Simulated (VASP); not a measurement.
Set up this calculation in VASP 6.6.1, as the native input.

```
Task                   : single point
Functional             : PBE
Potentials or basis    : VASP PAW PBE potentials, release 64 (B, Rh_pv)
Cutoff                 : 520 eV
k mesh                 : 7 × 7 × 7
Occupations            : fermi-dirac, width 0.05 eV
Spin                   : no spin polarisation
Further INCAR settings : ALGO = Normal; EDIFF = 1e-07; NBANDS = 30
```

The structure of B2Rh lies in POSCAR:

```
B2Rh
1.0
    0.0000000000      3.1169279700      3.1169279700
    3.1169279700      0.0000000000      3.1169279700
    3.1169279700      3.1169279700      0.0000000000
B Rh
4 2
Direct
    0.6250000000      0.1250000000      0.6250000000
    0.6250000000      0.6250000000      0.1250000000
    0.1250000000      0.6250000000      0.6250000000
    0.6250000000      0.6250000000      0.6250000000
    0.2500000000      0.2500000000      0.2500000000
    0.0000000000      0.0000000000      0.0000000000
```

The cell was built by a generator and needn't be a form met in nature.

These files were run (other wordings do the same):

INCAR

```
  ALGO = Normal
  EDIFF = 1E-7
  ENCUT = 520
  GGA = PE
  ISIF = 2
  ISMEAR = -1
  LASPH = T
  LCHARG = F
  LREAL = F
  LWAVE = F
  NBANDS = 30
  NELM = 80
  PREC = Accurate
  SIGMA = 0.05
```

KPOINTS

```
k-points
0
Gamma
  7 7 7
```

Potentials or basis: VASP PAW PBE potentials, release 64 (B, Rh_pv).

Command:

```sh
$ cat potpaw_PBE.64/B/POTCAR potpaw_PBE.64/Rh_pv/POTCAR > POTCAR
$ mpirun -np 1 vasp_std > vasp.out
```

Results of the run:

* Pressure: -32.9 GPa
* Band gap on the k mesh: none (metal or under the smearing width)

Caveat: the pressure on the cell as given is tens of GPa.

It took 28 s on 1 thread of AMD EPYC 9R45 96-Core Processor (Zen 5) (shared host), peak memory 0.18 GiB.
